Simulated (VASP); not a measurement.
A cell of VN (rock salt) near equilibrium:

```
CELL_PARAMETERS angstrom
      0.00000     2.03795     2.03795
      2.03795     0.00000     2.03795
      2.03795     2.03795     0.00000
ATOMIC_POSITIONS crystal
  V  0.00000 0.00000 0.00000
  N  0.50000 0.50000 0.50000
```

Method: PBEsol GGA, VASP's PBE PAW potentials (set 64) (plane waves; VASP).

| run | ΔE (meV/atom) | σxx | σyy | σzz | largest shear component, with its sign (GPa) |
|---|---|---|---|---|---|
| as it is | 0.0 | -0.17 | -0.17 | -0.17 | 0.00 |
| after one change | 13.2 | -5.63 | -16.18 | -5.63 | 0.00 |
Stress is in GPa, positive when the cell is compressed.

### Question
Which change was made?
A. biaxial strain of +1.0 % in the xz plane
B. uniaxial strain of +3.0 % along y
C. isotropic strain of -1.5 %

### Answer
B, uniaxial strain of +3.0 % along y

The compound is VN in the rock salt structure, which distorts at low temperature. The run is not spin-polarised, so no magnetic state was tried.
